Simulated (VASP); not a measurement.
# ScNb20 in VASP: single point with PBEsol

Aim: the single point of ScNb20 with PBEsol.

Program: VASP 6.6.1. These are calculated values, not measurements. Logs are shortened: lines on timing, memory, paths and dates and some standing lists are left out, and cuts for length are marked.

**1. The cell of the first run**

The cell holds a slab with vacuum, 21 atoms: a = 6.600 Å, b = 6.600 Å, c = 27.411 Å, α = 90.00°, β = 90.00°, γ = 90.00°.

**2. Single point, PBEsol**

Input file INCAR:

```
PREC = Accurate
ENCUT = 520
EDIFF = 1E-6
ISMEAR = -1
SIGMA = 0.1
LREAL = Auto
LASPH = True
NELM = 100
ALGO = Normal
ISIF = 2
LWAVE = False
LCHARG = False
LDIPOL = True
IDIPOL = 3
DIPOL = 0.5 0.5 0.455
GGA = PS
NBANDS = 152
KPAR = 4
```

Input file KPOINTS:

```
regular mesh
0
Gamma
  5 5 1
```

Input file POSCAR:

```
ScNb20
1.0
    6.6000000000      0.0000000000      0.0000000000
    0.0000000000      6.6000000000      0.0000000000
    0.0000000000      0.0000000000     27.4105753592
Nb Sc
20 1
Direct
    0.0000000000      0.0000000000      0.3283404264
    0.2500000000      0.2500000000      0.3885361712
    0.0027111178      0.0000000000      0.4457966113
    0.2500000000      0.2506742641      0.5108845354
   -0.0341569444      0.0000000000      0.5580715394
    0.0000000000      0.5000000000      0.3283404264
    0.2500000000      0.7500000000      0.3885361712
    0.0047469116      0.5000000000      0.4473894848
    0.2500000000      0.7493257359      0.5108845354
    0.0021684269      0.5000000000      0.5613859573
    0.5000000000      0.0000000000      0.3283404264
    0.7500000000      0.2500000000      0.3885361712
    0.4972888822      0.0000000000      0.4457966113
    0.7500000000      0.2579101873      0.5051791083
    0.5341569444      0.0000000000      0.5580715394
    0.5000000000      0.5000000000      0.3283404264
    0.7500000000      0.7500000000      0.3885361712
    0.4952530884      0.5000000000      0.4473894848
    0.7500000000      0.7420898127      0.5051791083
    0.4978315731      0.5000000000      0.5613859573
    0.2500000000      0.0000000000      0.6217744495
```

Potentials or basis: VASP PAW PBE potentials, release 64 (Nb_sv, Sc_sv).

Command:

```
cat potpaw_PBE.64/Nb_sv/POTCAR potpaw_PBE.64/Sc_sv/POTCAR > POTCAR
mpirun -np 4 vasp_std > vasp.out
```

OUTCAR:

```text
PREC = Accurate
   ENCUT = 520
   EDIFF = 1E-6
   ISMEAR = -1
   LREAL = Auto
   LASPH = True
   NELM = 100
   ISIF = 2
   GGA = PS

 ion  position               nearest neighbor table
   1  0.000  0.000  0.328-   2 2.86   7 2.86  12 2.86  17 2.86
   2  0.250  0.250  0.389-   3 2.80  13 2.80   8 2.82  18 2.82  11 2.86   6 2.86  16 2.86   1 2.86

   3  0.003  0.000  0.446-   2 2.80   7 2.80  12 2.82  17 2.82  14 2.89  19 2.89   4 2.93   9 2.93

   4  0.250  0.251  0.511-  10 2.70  20 2.70  15 2.82   5 2.82  18 2.89   8 2.89  13 2.93   3 2.93

   5  0.966  0.000  0.558-  21 2.56  19 2.65  14 2.65   9 2.82   4 2.82  15 2.85
   6  0.000  0.500  0.328-   2 2.86   7 2.86  12 2.86  17 2.86
   7  0.250  0.750  0.389-   3 2.80  13 2.80   8 2.82  18 2.82  11 2.86   6 2.86  16 2.86   1 2.86

   8  0.005  0.500  0.447-  14 2.81  19 2.81   2 2.82   7 2.82  17 2.86  12 2.86   4 2.89   9 2.89

   9  0.250  0.749  0.511-  10 2.70  20 2.70  15 2.82   5 2.82  18 2.89   8 2.89  13 2.93   3 2.93

  10  0.002  0.500  0.561-   4 2.70   9 2.70  14 2.77  19 2.77
  11  0.500  0.000  0.328-   2 2.86   7 2.86  12 2.86  17 2.86
  12  0.750  0.250  0.389-   3 2.82  13 2.82   8 2.86  18 2.86  11 2.86   6 2.86  16 2.86   1 2.86

  13  0.497  0.000  0.446-   2 2.80   7 2.80  12 2.82  17 2.82  14 2.89  19 2.89   4 2.93   9 2.93

  14  0.750  0.258  0.505-   5 2.65  15 2.65  10 2.77  20 2.77  18 2.81   8 2.81  13 2.89   3 2.89

  15  0.534  0.000  0.558-  21 2.56  19 2.65  14 2.65   9 2.82   4 2.82   5 2.85
  16  0.500  0.500  0.328-   2 2.86   7 2.86  12 2.86  17 2.86
  17  0.750  0.750  0.389-   3 2.82  13 2.82   8 2.86  18 2.86  11 2.86   6 2.86  16 2.86   1 2.86

  18  0.495  0.500  0.447-  14 2.81  19 2.81   2 2.82   7 2.82  17 2.86  12 2.86   4 2.89   9 2.89

  19  0.750  0.742  0.505-   5 2.65  15 2.65  10 2.77  20 2.77  18 2.81   8 2.81  13 2.89   3 2.89

  20  0.498  0.500  0.561-   4 2.70   9 2.70  14 2.77  19 2.77
  21  0.250  0.000  0.622-   5 2.56  15 2.56

  LATTYP: Found a simple tetragonal cell.
 ALAT       =     6.6000000000
 C/A-ratio  =     4.1531174787

  Lattice vectors:

 A1 = (   6.6000000000,   0.0000000000,   0.0000000000)
 A2 = (   0.0000000000,   6.6000000000,   0.0000000000)
 A3 = (   0.0000000000,   0.0000000000,  27.4105753592)

Analysis of symmetry for initial positions (statically):
=====================================================================
 Subroutine PRICEL returns:
 Original cell was already a primitive cell.

 Routine SETGRP: Setting up the symmetry group for a
 simple tetragonal supercell.

 Subroutine GETGRP returns: Found  4 space group operations
 (whereof  2 operations were pure point group operations)
 out of a pool of 16 trial point group operations.

The static configuration has the point symmetry C_1h.
 The point group associated with its full space group is C_2v.

Analysis of symmetry for dynamics (positions and initial velocities):
=====================================================================
 Subroutine PRICEL returns:
 Original cell was already a primitive cell.

 Routine SETGRP: Setting up the symmetry group for a
 simple tetragonal supercell.

 Subroutine GETGRP returns: Found  4 space group operations
 (whereof  2 operations were pure point group operations)
 out of a pool of 16 trial point group operations.

The dynamic configuration has the point symmetry C_1h.
 The point group associated with its full space group is C_2v.

 Subroutine INISYM returns: Found  4 space group operations
 (whereof  2 operations are pure point group operations),
 and found     1 'primitive' translations

----------------------------------------------------------------------------------------

                                     Primitive cell

  volume of cell :    1194.0047

  direct lattice vectors                    reciprocal lattice vectors
     6.600000000  0.000000000  0.000000000     0.151515152  0.000000000  0.000000000
     0.000000000  6.600000000  0.000000000     0.000000000  0.151515152  0.000000000
     0.000000000  0.000000000 27.410575359     0.000000000  0.000000000  0.036482270

  length of vectors
     6.600000000  6.600000000 27.410575359     0.151515152  0.151515152  0.036482270

  position of ions in fractional coordinates (direct lattice)
     0.000000000  0.000000000  0.328340426
     0.250000000  0.250000000  0.388536171
     0.002711118  0.000000000  0.445796611
     0.250000000  0.250674264  0.510884535
     0.965843056  0.000000000  0.558071539
     0.000000000  0.500000000  0.328340426
[... 13 lines left out ...]
     0.497831573  0.500000000  0.561385957
     0.250000000  0.000000000  0.621774450

  ion indices of the primitive-cell ions
   primitive index   ion index
                 1           1
                 2           2
                 3           3
                 4           4
                 5           5
                 6           6
[... 13 lines left out ...]
                20          20
                21          21

----------------------------------------------------------------------------------------

 KPOINTS: regular mesh

Automatic generation of k-mesh.
 Grid dimensions read from file:
 generate k-points for:    5    5    1

 Generating k-lattice:

  Cartesian coordinates                     Fractional coordinates (reciprocal lattice)
     0.030303030  0.000000000  0.000000000     0.200000000  0.000000000  0.000000000
     0.000000000  0.030303030  0.000000000     0.000000000  0.200000000  0.000000000
     0.000000000  0.000000000  0.036482270     0.000000000  0.000000000  1.000000000

  Length of vectors
     0.030303030  0.030303030  0.036482270

  Shift w.r.t. Gamma in fractional coordinates (k-lattice)
     0.000000000  0.000000000  0.000000000

 Subroutine IBZKPT returns following result:
 ===========================================

 Found      9 irreducible k-points:

 Following reciprocal coordinates:
            Coordinates               Weight
  0.000000  0.000000  0.000000      1.000000
  0.200000  0.000000  0.000000      2.000000
  0.000000  0.200000  0.000000      2.000000
  0.400000  0.000000  0.000000      2.000000
  0.000000  0.400000  0.000000      2.000000
  0.200000  0.200000  0.000000      4.000000
  0.400000  0.200000  0.000000      4.000000
 -0.200000  0.400000  0.000000      4.000000
  0.400000  0.400000  0.000000      4.000000
   k-points           NKPTS =      9   k-points in BZ     NKDIM =      9   number of bands    NBANDS=    152
   number of dos      NEDOS =    301   number of ions     NIONS =     21
   total plane-waves  NPLWV = 525000
   dimension x,y,z NGX =    50 NGY =   50 NGZ =  210
   dimension x,y,z NGXF=   100 NGYF=  100 NGZF=  420
   ions per type =              20   1
   NGX,Y,Z   is equivalent  to a cutoff of  12.59, 12.59, 12.74 a.u.
   NGXF,Y,Z  is equivalent  to a cutoff of  25.19, 25.19, 25.47 a.u.
 SYSTEM =  unknown system
   PREC   = accura    normal or accurate (medium, high low for compatibility)
   ISTART =      0    job   : 0-new  1-cont  2-samecut
   ICHARG =      2    charge: 1-file 2-atom 10-const
   ISPIN  =      1    spin polarized calculation?
   LNONCOLLINEAR =      F non collinear calculations
   LSORBIT =      F    spin-orbit coupling
   LASPH  =      T    aspherical Exc in radial PAW
   ENCUT  =  520.0 eV  38.22 Ry    6.18 a.u.  12.27 12.27 50.97*2*pi/ulx,y,z
   NELM   =    100;   NELMIN=  2; NELMDL= -5     # of ELM steps
   EDIFF  = 0.1E-05   stopping-criterion for ELM
   LREAL  =      T    real-space projection
   EDIFFG = 0.1E-04   stopping-criterion for IOM
   NSW    =      0    number of steps for IOM
   IBRION =     -1    ionic relax: 0-MD 1-quasi-New 2-CG
   NFREE  =      0    steps in history (QN), initial steepest desc. (CG)
   ISIF   =      2    stress and relaxation
   ISYM   =      2    0-nonsym 1-usesym 2-fastsym
   POTIM  = 0.5000    time-step for ionic-motion
   TEBEG  =    0.0;   TEEND  =   0.0 temperature during run
   PSTRESS=    0.0 pullay stress
   NELECT =     271.0000    total number of electrons
   NUPDOWN=      -1.0000    fix difference up-down
   EMIN   =  10.00;   EMAX   =-10.00  energy-range for DOS
   EFERMI =   0.00;   METHOD = LEGACY
   ISMEAR =    -1;   SIGMA  =   0.10  broadening in eV -4-tet -1-fermi 0-gaus
   EFERMI_NEDOS =   21; number of points for ismear=-14 and -15
   IALGO  =     38    algorithm
   IMIX   =      4    mixing-type and parameters
     AMIX     =   0.40;   BMIX     =  1.00
     AMIX_MAG =   1.60;   BMIX_MAG =  1.00
  volume/ion in A,a.u.               =      56.86       383.69
  Fermi-wavevector in a.u.,A,eV,Ry     =   0.998610  1.887099 13.568029  0.997222
  Thomas-Fermi vector in A             =   2.130845
   LORBIT       =      0    0 simple, 1 ext, 2 COOP (PROOUT), +10 PAW based schemes
   GGA     = PS    functional components
   LHFCALC =     F    Hartree Fock is set to
   AEXX    =    0.0000 exact exchange contribution
   IVDW    =     0    specifies the selected vdW correction
   LEPSILON=     F    determine dielectric tensor
   LRPA    =     F    only Hartree local field effects (RPA)
 non-spin polarized calculation
  energy-cutoff  :      520.00
  volume of cell :     1194.00
 maximum number of plane-waves:     32213
 NGX is ok and might be reduce to    50
   NGX = 25   NGY = 25   NGZ =101

 dipolmoment           0.000000      0.000000      0.015112 electrons x Angstroem

 number of electron     271.0000026 magnetization

 dipolmoment           0.000000      0.000000     -0.173837 electrons x Angstroem

 Free energy of the ion-electron system (eV)
  ---------------------------------------------------
  ext. energy  EPLUGINS =         0.00000000
  ---------------------------------------------------
  free energy    TOTEN  =      -210.52061967 eV

  energy without entropy =     -209.63909571  energy(sigma->0) =     -210.07985769

 E-fermi :   1.2033     XC(G=0):  -4.8671

 val. band max:        1.1946801347   @ k =  -0.2000   0.4000   0.0000
 cond. band min:       1.2097177917   @ k =   0.4000   0.4000   0.0000
 fundamental gap:      0.0150376570
 Fermi energy:         1.2033076506

 k-point     1 :       0.0000    0.0000    0.0000
  band No.  band energies     occupation
      1     -53.7442      2.00000
      2     -53.7116      2.00000
      3     -53.7098      2.00000
      4     -53.6907      2.00000
      5     -53.5129      2.00000
      6     -53.4643      2.00000
[... 139 lines left out ...]
    146       2.0612      0.00038
    147       2.2092      0.00009

 k-point     2 :       0.2000    0.0000    0.0000
  band No.  band energies     occupation
      1     -53.7411      2.00000
      2     -53.7147      2.00000
      3     -53.7080      2.00000
      4     -53.6925      2.00000
      5     -53.5084      2.00000
      6     -53.4686      2.00000
[... 1189 lines left out ...]
    146       1.6907      0.01516
    147       1.7341      0.00986
 [bands above 147 left out]

------------------------ aborting loop because EDIFF is reached ----------------------------------------

 vacuum level on the upper side and lower side of the slab       (xc-potential included)        -0.357         0.352

  FORCE on cell =-STRESS in cart. coord.  units (eV):
  Direction    XX          YY          ZZ          XY          YZ          ZX
  --------------------------------------------------------------------------------------
  -------------------------------------------------------------------------------------
  Total      -13.0251761    -21.4025982    -10.7317535      0.0000000      0.0000000      0.0000000
  in kB      -17.4778563    -28.7191153    -14.4004230      0.0000000      0.0000000      0.0000000
  external PRESSURE =     -20.1991315 kB  Pullay stress =       0.0000000 kB

 VOLUME and BASIS-vectors are now :
 -----------------------------------------------------------------------------
  energy-cutoff  :      520.00
  volume of cell :     1194.00
      direct lattice vectors                 reciprocal lattice vectors
     6.600000000  0.000000000  0.000000000     0.151515152  0.000000000  0.000000000
     0.000000000  6.600000000  0.000000000     0.000000000  0.151515152  0.000000000
     0.000000000  0.000000000 27.410575359     0.000000000  0.000000000  0.036482270

 POSITION                                       TOTAL-FORCE (eV/Angst)
 -----------------------------------------------------------------------------------
      0.00000      0.00000      9.00000        -0.014927      0.000000      1.539769
      1.65000      1.65000     10.65000         0.000000     -0.023087     -1.502243
      0.01789      0.00000     12.21954        -0.000429      0.000000      0.009587
      1.65000      1.65445     14.00364         0.000000     -0.005216     -0.002149
      6.37456      0.00000     15.29706        -0.025666      0.000000     -0.034264
      0.00000      3.30000      9.00000        -0.041634      0.000000      1.574633
[... 13 lines left out ...]
      3.28569      3.30000     15.38791         0.009689      0.000000     -0.010589
      1.65000      0.00000     17.04320         0.000000      0.000000      0.045851
 -----------------------------------------------------------------------------------
    total drift:                               -0.000000      0.000000     -0.019845

  FREE ENERGIE OF THE ION-ELECTRON SYSTEM (eV)
  ---------------------------------------------------
  free  energy   TOTEN  =      -210.5206196651 eV

  energy  without entropy=     -209.6390957119  energy(sigma->0) =     -210.07985769

 vacuum level on the upper side and lower side of the slab         4.286         5.009
```

It took 39 min on 4 MPI ranks of Intel Xeon Platinum 8488C (Sapphire Rapids), shared host; peak memory 1.6 GiB.

What came out:

```
Free energy            : -210.5206 eV
Largest force          : 1.590 eV/Å
Band gap on the k mesh : zero (an odd number of electrons rules out a gap without spin polarisation)
```

Forces on the atoms (eV/Å):
```
Nb  -0.015  0.000  1.540
Nb   0.000 -0.023 -1.502
Nb   0.000  0.000  0.010
Nb   0.000 -0.005 -0.002
Nb  -0.026  0.000 -0.034
Nb  -0.042  0.000  1.575
Nb   0.000  0.023 -1.502
Nb   0.004  0.000  0.000
Nb   0.000  0.005 -0.002
Nb  -0.010  0.000 -0.011
Nb   0.015  0.000  1.540
Nb   0.000  0.018 -1.590
Nb   0.000  0.000  0.010
Nb   0.000  0.014 -0.007
Nb   0.026  0.000 -0.034
Nb   0.042  0.000  1.575
Nb   0.000 -0.018 -1.590
Nb  -0.004  0.000  0.000
Nb   0.000 -0.014 -0.007
Nb   0.010  0.000 -0.011
Sc   0.000  0.000  0.046
```

Caveat: the PAW data sets were made with another functional, which shifts forces and pressure a little.
